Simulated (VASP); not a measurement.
Level of theory: PBEsol GGA, VASP's PBE PAW potentials (set 64) (plane waves; VASP 6.6.1).

VASP ran on this input.

### KPOINTS
```
Automatic mesh
0
gamma
10 10 8
```

**INCAR**
```
ALGO  =  Normal
EDIFF  =  1E-6
ENCUT  =  400
GGA  =  PS
ISIF  =  2
ISMEAR  =  0
LASPH  =  .TRUE.
LCHARG  =  .FALSE.
LMAXMIX  =  6
LREAL  =  .FALSE.
LWAVE  =  .FALSE.
NELM  =  100
PREC  =  Accurate
SIGMA  =  0.1
SYSTEM  =  HfB2
```

File POSCAR:
```
HfB2
1
    1.5952770000    -2.7631010000     0.0000000000
    1.5952770000     2.7631010000     0.0000000000
    0.0000000000     0.0000000000     3.5360280000
Hf B
1 2
Direct
  0.0000000000   0.0000000000   0.0000000000
  0.3333330000   0.6666670000   0.5000000000
  0.6666670000   0.3333330000   0.5000000000
```

POTCAR, in this order: Hf_pv B (PBE.64 set). Program: vasp_std.

Output of the run:

OUTCAR:
```
 ion  position               nearest neighbor table
   1  0.000  0.000  0.000-   2 2.55   3 2.55   2 2.55   3 2.55   3 2.55   3 2.55   2 2.55   2 2.55
                             3 2.55   3 2.55   2 2.55   2 2.55
   2  0.333  0.667  0.500-   3 1.84   3 1.84   3 1.84   1 2.55   1 2.55   1 2.55   1 2.55   1 2.55
                             1 2.55
   3  0.667  0.333  0.500-   2 1.84   2 1.84   2 1.84   1 2.55   1 2.55   1 2.55   1 2.55   1 2.55
                             1 2.55
  LATTYP: Found a hexagonal cell.
 ALAT       =     3.1905541592
 C/A-ratio  =     1.1082801995
 Subroutine PRICEL returns:
 Original cell was already a primitive cell.
 Subroutine GETGRP returns: Found 24 space group operations
The static configuration has the point symmetry D_6h.
The dynamic configuration has the point symmetry D_6h.
 Subroutine INISYM returns: Found 24 space group operations
 Subroutine IBZKPT returns following result:
 Found     70 irreducible k-points:

 Following reciprocal coordinates:
            Coordinates               Weight
  0.000000  0.000000  0.000000      1.000000
  0.100000 -0.000000  0.000000      6.000000
  0.200000 -0.000000  0.000000      6.000000
  0.300000  0.000000  0.000000      6.000000
...
```

**OSZICAR**
```
       N       E                     dE             d eps       ncg     rms          rms(c)
DAV:   1     0.176296645156E+02    0.17630E+02   -0.72067E+03  1680   0.102E+03
DAV:   2    -0.285423895617E+02   -0.46172E+02   -0.43565E+02  2088   0.204E+02
DAV:   3    -0.299062668487E+02   -0.13639E+01   -0.13481E+01  2212   0.277E+01
DAV:   4    -0.299161837406E+02   -0.99169E-02   -0.99095E-02  2060   0.261E+00
DAV:   5    -0.299162997695E+02   -0.11603E-03   -0.11600E-03  2176   0.220E-01    0.493E+01
DAV:   6    -0.278698276152E+02    0.20465E+01   -0.48556E+00  2016   0.140E+01    0.362E+01
DAV:   7    -0.278221861764E+02    0.47641E-01   -0.14253E+00  2088   0.809E+00    0.110E+01
DAV:   8    -0.277672748107E+02    0.54911E-01   -0.38376E-01  2008   0.420E+00    0.151E+00
DAV:   9    -0.277638268458E+02    0.34480E-02   -0.27273E-02  1988   0.124E+00    0.263E-01
DAV:  10    -0.277637516213E+02    0.75224E-04   -0.79051E-04  2036   0.234E-01    0.304E-01
DAV:  11    -0.277637531760E+02   -0.15547E-05   -0.92983E-05  2068   0.740E-02    0.145E-01
DAV:  12    -0.277637496572E+02    0.35189E-05   -0.12811E-05  2036   0.286E-02    0.343E-02
DAV:  13    -0.277637497242E+02   -0.67018E-07   -0.45669E-07  1204   0.631E-03
   1 F= -.27763750E+02 E0= -.27762836E+02  d E =-.182666E-02
```

**OUTCAR**
```
------------------------ aborting loop because EDIFF is reached ----------------------------------------
  FORCE on cell =-STRESS in cart. coord.  units (eV):
  Direction    XX          YY          ZZ          XY          YZ          ZX
  --------------------------------------------------------------------------------------
  Total       -3.0234859     -3.0234863     -2.8743941      0.0000000      0.0000000      0.0000000
  in kB     -155.3960490   -155.3960697   -147.7332803      0.0000000      0.0000000      0.0000000
  external PRESSURE =    -152.8417997 kB  Pullay stress =       0.0000000 kB
  volume of cell :       31.17
      direct lattice vectors                 reciprocal lattice vectors
     1.595277000 -2.763101000  0.000000000     0.313425192 -0.180956107  0.000000000
     1.595277000  2.763101000  0.000000000     0.313425192  0.180956107  0.000000000
     0.000000000  0.000000000  3.536028000     0.000000000  0.000000000  0.282803190
 POSITION                                       TOTAL-FORCE (eV/Angst)
 -----------------------------------------------------------------------------------
      0.00000      0.00000      0.00000        -0.000000     -0.000000      0.000000
      1.59528      0.92104      1.76801         0.000000      0.000000      0.000000
      1.59528     -0.92104      1.76801        -0.000000     -0.000000      0.000000
 -----------------------------------------------------------------------------------
    total drift:                                0.000000     -0.000000      0.000000
  FREE ENERGIE OF THE ION-ELECTRON SYSTEM (eV)
  ---------------------------------------------------
  free  energy   TOTEN  =       -27.7637497242 eV

  energy  without entropy=      -27.7619230648  energy(sigma->0) =      -27.76283639
```
(Selected blocks of OUTCAR.)

**OUTCAR**
```
 val. band max:        7.0001846984   @ k =   0.2000   0.2000   0.1250

 cond. band min:       7.2886282961   @ k =   0.0000   0.0000   0.2500


 Fermi energy:         7.0556934515

 k-point     1 :       0.0000    0.0000    0.0000
  band No.  band energies     occupation
      1     -23.5480      2.00000
      2     -23.1067      2.00000
      3     -23.1067      2.00000
      4      -6.2673      2.00000
      5       4.2548      2.00000
      6       4.3911      2.00000
      7       4.3911      2.00000
      8       4.4222      2.00000
      9      10.9350      0.00000
     10      10.9350      0.00000
     11      11.5865      0.00000
     12      11.5867      0.00000

 k-point     2 :       0.1000   -0.0000    0.0000
  band No.  band energies     occupation
      1     -23.5375      2.00000
      2     -23.1720      2.00000
      3     -23.1213      2.00000
      4      -6.0616      2.00000
      5       3.7989      2.00000
      6       4.2576      2.00000
      7       4.3717      2.00000
      8       4.4589      2.00000
      9      10.3067      0.00000
     10      10.7976      0.00000
     11      10.8608      0.00000
     12      11.1757      0.00000

 k-point     3 :       0.2000   -0.0000    0.0000
  band No.  band energies     occupation
      1     -23.5100      2.00000
      2     -23.3395      2.00000
      3     -23.1595      2.00000
      4      -5.4726      2.00000
      5       2.4825      2.00000
      6       3.8926      2.00000
      7       4.2743      2.00000
      8       4.8765      2.00000
      9       9.2185      0.00000
     10      10.4648      0.00000
     11      10.7048      0.00000
     12      11.1533      0.00000

 k-point     4 :       0.3000    0.0000    0.0000
  band No.  band energies     occupation
      1     -23.5393      2.00000
      2     -23.4757      2.00000
      3     -23.2062      2.00000
      4      -4.5674      2.00000
      5       0.9619      2.00000
      6       3.5338      2.00000
...
```

At this cut-off the stress carries a Pulay error, which pulls relaxed volumes low. Unless said otherwise, spin-orbit coupling is left out, though it shifts the bands of the heavy elements here.

The structure is a typed HfB2 crystal (P6/mmm). The cell was not relaxed at this level and is stretched, hence the large negative pressure. HfB2 is a metal: the band edges printed are the nearest levels on this k-mesh below and above the Fermi energy, not the edges of a gap. The run is one of a series of settings (GGA = PS against the base run), some of them coarse on purpose.
